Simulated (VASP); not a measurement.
# LaSb (Fm-3m) in VASP: further runs

LaSb is run at these levels: r2SCAN; tasks: single point, relaxation of cell and atoms.

All numbers are computed with VASP 6.6.1; they aren't measurements. Logs are shortened: lines on timing, memory, paths and dates and some standing lists are left out, and cuts for length are marked.

## 1. The cell of the first run

The structure is cubic, space group Fm-3m (No. 225). The conventional cell has a = 6.531 Å, b = 6.531 Å, c = 6.531 Å, α = 90.00°, β = 90.00°, γ = 90.00°. Within 4.3 Å of La (site symmetry m-3m) lie 6 Sb at 3.27 Å. Within 4.3 Å of Sb (site symmetry m-3m) lie 6 La at 3.27 Å.

## 2. Single point, r2SCAN

POSCAR

```
LaSb
1.0
    0.0000000000      3.2652762912      3.2652762912
    3.2652762912      0.0000000000      3.2652762912
    3.2652762912      3.2652762912      0.0000000000
La Sb
1 1
Direct
    0.0000000000      0.0000000000      0.0000000000
    0.5000000000      0.5000000000      0.5000000000
```

INCAR.step1

```
SYSTEM = LaSb
  ALGO = Normal
  EDIFF = 1E-4
  ENCUT = 520
  GGA = PE
  ISMEAR = 1
  LASPH = .True.
  LCHARG = .False.
  LREAL = .False.
  LWAVE = .True.
  NBANDS = 15
  NELM = 100
  PREC = Accurate
  SIGMA = 0.05
```

INCAR.step2

```
SYSTEM = LaSb
  ALGO = Normal
  EDIFF = 1E-7
  ENCUT = 520
  ISIF = 2
  ISMEAR = 1
  ISTART = 1
  LASPH = .True.
  LCHARG = .True.
  LELF = .True.
  LMIXTAU = .True.
  LREAL = .False.
  LVHAR = .True.
  LWAVE = .False.
  METAGGA = R2SCAN
  NBANDS = 15
  NELM = 100
  PREC = Accurate
  SIGMA = 0.05
```

KPOINTS

```
k-points
0
Gamma
  7 7 7
  0 0 0
```

Potentials or basis: VASP PAW PBE potentials, release 64 (La, Sb).

The run is started by

```
cat potpaw_PBE.64/La/POTCAR potpaw_PBE.64/Sb/POTCAR > POTCAR
cp INCAR.step1 INCAR
mpirun -np 1 vasp_std > vasp.out
cp INCAR.step2 INCAR
mpirun -np 1 vasp_std > vasp.out
```

OUTCAR:

```text
SYSTEM = LaSb
   EDIFF = 1E-7
   ENCUT = 520
   ISIF = 2
   ISMEAR = 1
   ISTART = 1
   LASPH = .True.
   LREAL = .False.
   METAGGA = R2SCAN
   NELM = 100
   PREC = Accurate

 ion  position               nearest neighbor table
   1  0.000  0.000  0.000-   2 3.27   2 3.27   2 3.27   2 3.27   2 3.27   2 3.27
   2  0.500  0.500  0.500-   1 3.27   1 3.27   1 3.27   1 3.27   1 3.27   1 3.27

  LATTYP: Found a face centered cubic cell.
 ALAT       =     6.5305525824

  Lattice vectors:

 A1 = (   0.0000000000,   3.2652762912,   3.2652762912)
 A2 = (   3.2652762912,   0.0000000000,   3.2652762912)
 A3 = (   3.2652762912,   3.2652762912,   0.0000000000)

Analysis of symmetry for initial positions (statically):
=====================================================================
 Subroutine PRICEL returns:
 Original cell was already a primitive cell.

 Routine SETGRP: Setting up the symmetry group for a
 face centered cubic supercell.

 Subroutine GETGRP returns: Found 48 space group operations
 (whereof 48 operations were pure point group operations)
 out of a pool of 48 trial point group operations.

The static configuration has the point symmetry O_h .

Analysis of symmetry for dynamics (positions and initial velocities):
=====================================================================
 Subroutine PRICEL returns:
 Original cell was already a primitive cell.

 Routine SETGRP: Setting up the symmetry group for a
 face centered cubic supercell.

 Subroutine GETGRP returns: Found 48 space group operations
 (whereof 48 operations were pure point group operations)
 out of a pool of 48 trial point group operations.

The dynamic configuration has the point symmetry O_h .

 Subroutine INISYM returns: Found 48 space group operations
 (whereof 48 operations are pure point group operations),
 and found     1 'primitive' translations

----------------------------------------------------------------------------------------

                                     Primitive cell

  volume of cell :      69.6289

  direct lattice vectors                    reciprocal lattice vectors
     0.000000000  3.265276291  3.265276291    -0.153126399  0.153126399  0.153126399
     3.265276291  0.000000000  3.265276291     0.153126399 -0.153126399  0.153126399
     3.265276291  3.265276291  0.000000000     0.153126399  0.153126399 -0.153126399

  length of vectors
     4.617798016  4.617798016  4.617798016     0.265222703  0.265222703  0.265222703

  position of ions in fractional coordinates (direct lattice)
     0.000000000  0.000000000  0.000000000
     0.500000000  0.500000000  0.500000000

  ion indices of the primitive-cell ions
   primitive index   ion index
                 1           1
                 2           2

----------------------------------------------------------------------------------------

 KPOINTS: k-points

Automatic generation of k-mesh.
 Grid dimensions read from file:
 generate k-points for:    7    7    7

 Generating k-lattice:

  Cartesian coordinates                     Fractional coordinates (reciprocal lattice)
    -0.021875200  0.021875200  0.021875200     0.142857143  0.000000000  0.000000000
     0.021875200 -0.021875200  0.021875200     0.000000000  0.142857143  0.000000000
     0.021875200  0.021875200 -0.021875200     0.000000000  0.000000000  0.142857143

  Length of vectors
     0.037888958  0.037888958  0.037888958

  Shift w.r.t. Gamma in fractional coordinates (k-lattice)
     0.000000000  0.000000000  0.000000000

 Subroutine IBZKPT returns following result:
 ===========================================

 Found     20 irreducible k-points:

 Following reciprocal coordinates:
            Coordinates               Weight
  0.000000  0.000000  0.000000      1.000000
  0.142857  0.000000  0.000000      8.000000
  0.285714  0.000000  0.000000      8.000000
  0.428571  0.000000  0.000000      8.000000
  0.142857  0.142857  0.000000      6.000000
  0.285714  0.142857  0.000000     24.000000
[... 12 lines left out ...]
 -0.428571  0.428571  0.142857     24.000000
 -0.285714  0.428571  0.142857     24.000000
   k-points           NKPTS =     20   k-points in BZ     NKDIM =     20   number of bands    NBANDS=     15
   number of dos      NEDOS =    301   number of ions     NIONS =      2
   total plane-waves  NPLWV =  46656
   dimension x,y,z NGX =    36 NGY =   36 NGZ =   36
   dimension x,y,z NGXF=    72 NGYF=   72 NGZF=   72
   ions per type =               1   1
   NGX,Y,Z   is equivalent  to a cutoff of  12.96, 12.96, 12.96 a.u.
   NGXF,Y,Z  is equivalent  to a cutoff of  25.92, 25.92, 25.92 a.u.
 SYSTEM =  LaSb
   PREC   = accura    normal or accurate (medium, high low for compatibility)
   ISTART =      1    job   : 0-new  1-cont  2-samecut
   ICHARG =      0    charge: 1-file 2-atom 10-const
   ISPIN  =      1    spin polarized calculation?
   LNONCOLLINEAR =      F non collinear calculations
   LSORBIT =      F    spin-orbit coupling
[... 31 lines left out ...]
   IVDW    =     0    specifies the selected vdW correction
   LEPSILON=     F    determine dielectric tensor
   LRPA    =     F    only Hartree local field effects (RPA)
 non-spin polarized calculation
 Methfessel and Paxton  Order N= 1 SIGMA  =   0.05
  energy-cutoff  :      520.00
  volume of cell :       69.63
 maximum number of plane-waves:      1899
   NGX = 17   NGY = 17   NGZ = 17

 number of electron      16.0000000 magnetization

 Free energy of the ion-electron system (eV)
  ---------------------------------------------------
  ext. energy  EPLUGINS =         0.00000000
  ---------------------------------------------------
  free energy    TOTEN  =       -58.50608498 eV

  energy without entropy =      -58.50583836  energy(sigma->0) =      -58.50600277

 E-fermi :   6.5292     XC(G=0):  -9.7841

 val. band max:        6.5291758670   @ k =   0.4286   0.4286   0.0000
 cond. band min:       6.6884757270   @ k =   0.0000   0.0000   0.0000
 fundamental gap:      0.1592998600
 Fermi energy:         6.5291766630

 k-point     1 :       0.0000    0.0000    0.0000
  band No.  band energies     occupation
      1     -27.2473      2.00000
      2     -10.4319      2.00000
      3     -10.4319      2.00000
      4     -10.4319      2.00000
      5      -2.7367      2.00000
      6       6.6885     -0.00006
      7       6.6885     -0.00006
      8       6.6885     -0.00006
      9       8.0118      0.00000
     10       8.0118      0.00000
     11       8.0118      0.00000
     12       8.6063      0.00000
     13       8.6063      0.00000
     14       8.8412      0.00000
     15       9.2265      0.00000

 k-point     2 :       0.1429    0.0000    0.0000
  band No.  band energies     occupation
      1     -27.2439      2.00000
      2     -10.4965      2.00000
      3     -10.4339      2.00000
      4     -10.4339      2.00000
      5      -2.5226      2.00000
      6       5.7433      2.00000
      7       6.0744      2.00000
      8       6.0744      2.00000
      9       8.1188      0.00000
     10       8.2444      0.00000
     11       8.2444      0.00000
     12       8.9266      0.00000
     13       8.9266      0.00000
     14       8.9933      0.00000
     15       9.2287      0.00000

 k-point     3 :       0.2857    0.0000    0.0000
  band No.  band energies     occupation
      1     -27.2364      2.00000
      2     -10.6351      2.00000
      3     -10.4386      2.00000
      4     -10.4386      2.00000
      5      -1.9972      2.00000
      6       4.3242      2.00000
      7       5.2740      2.00000
      8       5.2740      2.00000
      9       8.3132      0.00000
     10       8.6919      0.00000
     11       8.6919      0.00000
     12       9.0857      0.00000
     13       9.0857      0.00000
     14       9.1370      0.00000
     15       9.2338      0.00000
[... 271 lines left out ...]
 k-point    19 :      -0.4286    0.4286    0.1429
  band No.  band energies     occupation
      1     -27.2240      2.00000
      2     -10.6409      2.00000
      3     -10.5451      2.00000
      4     -10.5199      2.00000
      5      -1.9564      2.00000
      6       4.6248      2.00000
      7       5.2464      2.00000
      8       5.3979      2.00000
      9       7.6645      0.00000
     10       8.9314      0.00000
     11       9.0356      0.00000
     12       9.0658      0.00000
     13       9.0957      0.00000
     14       9.1717      0.00000
     15       9.2266      0.00000

 k-point    20 :      -0.2857    0.4286    0.1429
  band No.  band energies     occupation
      1     -27.2235      2.00000
      2     -10.6067      2.00000
      3     -10.6021      2.00000
      4     -10.5108      2.00000
      5      -1.8406      2.00000
      6       4.4882      2.00000
      7       4.9814      2.00000
      8       5.1534      2.00000
      9       8.3026      0.00000
     10       8.7261      0.00000
     11       9.0334      0.00000
     12       9.0606      0.00000
     13       9.1063      0.00000
     14       9.1738      0.00000
     15       9.1973      0.00000

------------------------ aborting loop because EDIFF is reached ----------------------------------------

  FORCE on cell =-STRESS in cart. coord.  units (eV):
  Direction    XX          YY          ZZ          XY          YZ          ZX
  --------------------------------------------------------------------------------------
  -------------------------------------------------------------------------------------
  Total        0.3430494      0.3430494      0.3430494     -0.0000000      0.0000000     -0.0000000
  in kB        7.8936435      7.8936435      7.8936435     -0.0000000      0.0000000     -0.0000000
  external PRESSURE =       7.8936435 kB  Pullay stress =       0.0000000 kB

 VOLUME and BASIS-vectors are now :
 -----------------------------------------------------------------------------
  energy-cutoff  :      520.00
  volume of cell :       69.63
      direct lattice vectors                 reciprocal lattice vectors
     0.000000000  3.265276291  3.265276291    -0.153126399  0.153126399  0.153126399
     3.265276291  0.000000000  3.265276291     0.153126399 -0.153126399  0.153126399
     3.265276291  3.265276291  0.000000000     0.153126399  0.153126399 -0.153126399

 POSITION                                       TOTAL-FORCE (eV/Angst)
 -----------------------------------------------------------------------------------
      0.00000      0.00000      0.00000        -0.000000     -0.000000      0.000000
      3.26528      3.26528      3.26528         0.000000      0.000000     -0.000000
 -----------------------------------------------------------------------------------
    total drift:                               -0.000000     -0.000000      0.000000

  FREE ENERGIE OF THE ION-ELECTRON SYSTEM (eV)
  ---------------------------------------------------
  free  energy   TOTEN  =       -58.5060849800 eV

  energy  without entropy=      -58.5058383590  energy(sigma->0) =      -58.50600277
```

Wall time 4.2 min (1 thread of Intel Xeon 8259CL, shared host); peak memory 0.24 GiB.

What came out:

```yaml
Free_energy: -58.5061 eV
Pressure: 0.8 GPa
Band_gap_on_the_k_mesh: zero (bands 8 and 9 overlap by 0.16 eV)
```

Levels at points of the mesh, in eV from the Fermi level:
```csv
k point,band 5,band 6,band 7,band 8,band 9,band 10,band 11,band 12
"(0.00, 0.00, 0.00)",-9.27,0.16,0.16,0.16,1.48,1.48,1.48,2.08
```

Caveat: semilocal functionals underestimate gaps, and a narrow one can read as zero; the PAW data sets were made with another functional, which shifts forces and pressure a little; spin-orbit coupling is left out, which moves the levels of the heavy elements.

## 3. Single point, r2SCAN

This run uses another cell than the first one, of 35.34 Å³/atom.

POSCAR

```
LaSb
1.0
    0.0000000000      3.2817678653      3.2817678653
    3.2817678653      0.0000000000      3.2817678653
    3.2817678653      3.2817678653      0.0000000000
La Sb
1 1
Direct
    0.0000000000      0.0000000000      0.0000000000
    0.5000000000      0.5000000000      0.5000000000
```

INCAR.step1

```
SYSTEM = LaSb
PREC = Accurate ; ENCUT = 520
ISMEAR = 1 ; SIGMA = 0.05
LREAL = .False. ; LASPH = .True.
NELM = 80 ; NBANDS = 15
GGA = PE ; ALGO = Normal
EDIFF = 1E-4 ; LWAVE = .True.
LCHARG = .False.
```

INCAR.step2

```
SYSTEM = LaSb
PREC = Accurate ; ENCUT = 520
EDIFF = 1E-7 ; ISMEAR = 1
SIGMA = 0.05 ; LREAL = .False.
LASPH = .True. ; NELM = 80
ALGO = Normal ; ISIF = 2
LWAVE = .False. ; LCHARG = .True.
METAGGA = R2SCAN ; LMIXTAU = .True.
LELF = .True. ; LVHAR = .True.
NBANDS = 15 ; ISTART = 1
```

KPOINTS

```
regular mesh
0
Gamma
  7 7 7
  0 0 0
```

Potentials or basis: VASP PAW PBE potentials, release 64 (La, Sb).

The run is started by

```
cat potpaw_PBE.64/La/POTCAR potpaw_PBE.64/Sb/POTCAR > POTCAR
cp INCAR.step1 INCAR
mpirun -np 1 vasp_std > vasp.out
cp INCAR.step2 INCAR
mpirun -np 1 vasp_std > vasp.out
```

Run time: 4.4 min. Hardware: 1 thread of Intel Xeon 8259CL, shared host; peak memory 0.24 GiB.

It converged, with:

```
Free energy            : -58.5085 eV
Pressure               : -0.1 GPa
Band gap on the k mesh : zero (bands 8 and 9 overlap by 0.12 eV)
```

Levels at points of the mesh, in eV from the Fermi level:
```
           k point  band 6  band 7  band 8  band 9  band 10  band 11
(0.00, 0.00, 0.00)    0.12    0.12    0.12    1.45     1.45     1.45
```

Caveat: semilocal functionals underestimate gaps, and a narrow one can read as zero; the PAW data sets were made with another functional, which shifts forces and pressure a little; spin-orbit coupling is left out, which moves the levels of the heavy elements.

## 4. Single point, r2SCAN

This run uses another cell than the first one, of 35.87 Å³/atom.

POSCAR

```
LaSb
1.0
    0.0000000000      3.2980953374      3.2980953374
    3.2980953374      0.0000000000      3.2980953374
    3.2980953374      3.2980953374      0.0000000000
La Sb
1 1
Direct
    0.0000000000      0.0000000000      0.0000000000
    0.5000000000      0.5000000000      0.5000000000
```

INCAR.step1

```
PREC = Accurate
ENCUT = 520
ISMEAR = 1
SIGMA = 0.05
LREAL = F
LASPH = T
NELM = 60
NBANDS = 15
GGA = PE
ALGO = Normal
EDIFF = 1E-4
LWAVE = T
LCHARG = F
```

INCAR.step2

```
PREC = Accurate
ENCUT = 520
EDIFF = 1E-6
ISMEAR = 1
SIGMA = 0.05
LREAL = F
LASPH = T
NELM = 60
ALGO = Normal
ISIF = 2
LWAVE = F
LCHARG = T
METAGGA = R2SCAN
LMIXTAU = T
LELF = T
LVHAR = T
NBANDS = 15
ISTART = 1
```

KPOINTS

```
regular mesh
0
Gamma
  7 7 7
```

The run is started by

```
cat potpaw_PBE.64/La/POTCAR potpaw_PBE.64/Sb/POTCAR > POTCAR
cp INCAR.step1 INCAR
mpirun -np 1 vasp_std > vasp.out
cp INCAR.step2 INCAR
mpirun -np 1 vasp_std > vasp.out
```

Run time: 3.2 min. Hardware: 1 thread of Intel Xeon 8259CL, shared host; peak memory 0.24 GiB.

Results (log left out):

```
Free energy            : -58.5053 eV
Pressure               : -0.9 GPa
Band gap on the k mesh : zero (bands 8 and 9 overlap by 0.08 eV)
```

Levels at points of the mesh, in eV from the Fermi level:
| k point | band 5 | band 6 | band 7 | band 8 | band 9 | band 10 | band 11 | band 12 |
| --- | --- | --- | --- | --- | --- | --- | --- | --- |
| (0.00, 0.00, 0.00) | -9.25 | 0.08 | 0.08 | 0.08 | 1.43 | 1.43 | 1.43 | 1.98 |

Caveat: semilocal functionals underestimate gaps, and a narrow one can read as zero; the PAW data sets were made with another functional, which shifts forces and pressure a little; spin-orbit coupling is left out, which moves the levels of the heavy elements.

## 5. Relaxation of cell and atoms, r2SCAN

This run uses another cell than the first one, of 35.34 Å³/atom.

POSCAR

```
LaSb
1.0
    0.0000000000      3.2817678653      3.2817678653
    3.2817678653      0.0000000000      3.2817678653
    3.2817678653      3.2817678653      0.0000000000
La Sb
1 1
Direct
    0.0000000000      0.0000000000      0.0000000000
    0.5000000000      0.5000000000      0.5000000000
```

INCAR.step1

```
SYSTEM = LaSb
PREC     = Accurate       ! precision mode
ENCUT    = 600            ! plane-wave cutoff, eV
ISMEAR   = 1              ! smearing method
SIGMA    = 0.05           ! smearing width, eV
LREAL    = .FALSE.        ! projectors in reciprocal space
LASPH    = .TRUE.         ! aspherical terms in the spheres
NELM     = 100            ! most SCF steps
GGA      = PE             ! functional
ALGO     = Normal         ! electronic algorithm
EDIFF    = 1E-4           ! SCF threshold, eV
LWAVE    = .TRUE.         ! write WAVECAR
LCHARG   = .FALSE.        ! write CHGCAR
```

INCAR.step2

```
SYSTEM = LaSb
PREC     = Accurate       ! precision mode
ENCUT    = 600            ! plane-wave cutoff, eV
EDIFF    = 1E-6           ! SCF threshold, eV
ISMEAR   = 1              ! smearing method
SIGMA    = 0.05           ! smearing width, eV
LREAL    = .FALSE.        ! projectors in reciprocal space
LASPH    = .TRUE.         ! aspherical terms in the spheres
NELM     = 100            ! most SCF steps
ALGO     = Normal         ! electronic algorithm
ISIF     = 3              ! what is computed and relaxed
LWAVE    = .FALSE.        ! write WAVECAR
LCHARG   = .FALSE.        ! write CHGCAR
METAGGA  = R2SCAN         ! meta-GGA
LMIXTAU  = .TRUE.       
IBRION   = 2              ! ionic algorithm
NSW      = 80             ! ionic steps
EDIFFG   = -0.03          ! ionic threshold
ISTART   = 1
```

KPOINTS

```
regular mesh
0
G
  7 7 7
  0 0 0
```

The run is started by

```
cat potpaw_PBE.64/La/POTCAR potpaw_PBE.64/Sb/POTCAR > POTCAR
cp INCAR.step1 INCAR
mpirun -np 1 vasp_std > vasp.out
cp INCAR.step2 INCAR
mpirun -np 1 vasp_std > vasp.out
```

Wall time 4.6 min (1 thread of Intel Xeon 8259CL, shared host); peak memory 0.28 GiB.

The run converged. Its results:

```yaml
Free_energy: -58.5088 eV
Pressure_after_relaxing: -0.1 GPa
Band_gap_on_the_k_mesh: zero (bands 8 and 9 overlap by 0.12 eV)
```

Final structure:
```cif
data_structure
_symmetry_space_group_name_H-M 'P 1'
_symmetry_Int_Tables_number 1
_cell_length_a 4.6411
_cell_length_b 4.6411
_cell_length_c 4.6411
_cell_angle_alpha 60.000
_cell_angle_beta 60.000
_cell_angle_gamma 60.000
_cell_volume 70.69
loop_
_atom_site_label
_atom_site_type_symbol
_atom_site_fract_x
_atom_site_fract_y
_atom_site_fract_z
_atom_site_occupancy
La1 La 0.00000 0.00000 0.00000 1
Sb1 Sb 0.50000 0.50000 0.50000 1
```

Levels at points of the mesh, in eV from the Fermi level:
| k point | band 6 | band 7 | band 8 | band 9 | band 10 | band 11 |
| --- | --- | --- | --- | --- | --- | --- |
| (0.00, 0.00, 0.00) | 0.12 | 0.12 | 0.12 | 1.45 | 1.45 | 1.45 |

Caveat: the relaxation stopped at its first step, so nothing moved; semilocal functionals underestimate gaps, and a narrow one can read as zero; the PAW data sets were made with another functional, which shifts forces and pressure a little; spin-orbit coupling is left out, which moves the levels of the heavy elements.

## 6. Overview

| task | cell | cutoff (eV) | gap on the mesh (eV) | pressure (GPa) |
| --- | --- | --- | --- | --- |
| single point | a = 4.618 Å, angles 60.0°, 2 atoms | 520 | none | 0.8 |
| single point | a = 4.641 Å, angles 60.0°, 2 atoms | 520 | none | -0.1 |
| single point | a = 4.664 Å, angles 60.0°, 2 atoms | 520 | none | -0.9 |
| relaxation of cell and atoms | relaxed from a = 4.641 Å, angles 60.0°, 2 atoms | 600 | none | -0.1 |

Alike in all rows: level r2SCAN; potentials or basis VASP PAW PBE potentials, release 64 (La, Sb); no spin polarisation; k mesh 7 × 7 × 7; smearing methfessel-paxton 0.05 eV.

Caveats: semilocal functionals underestimate gaps, and a narrow one can read as zero; the PAW data sets were made with another functional, which shifts forces and pressure a little; spin-orbit coupling is left out, which moves the levels of the heavy elements; the relaxation stopped at its first step, so nothing moved (at least some runs).

Total energies depend on the potentials used, so only differences within one code and one set of settings carry meaning.

The gap in the log of VASP goes by the Fermi energy; the results here count the filled bands.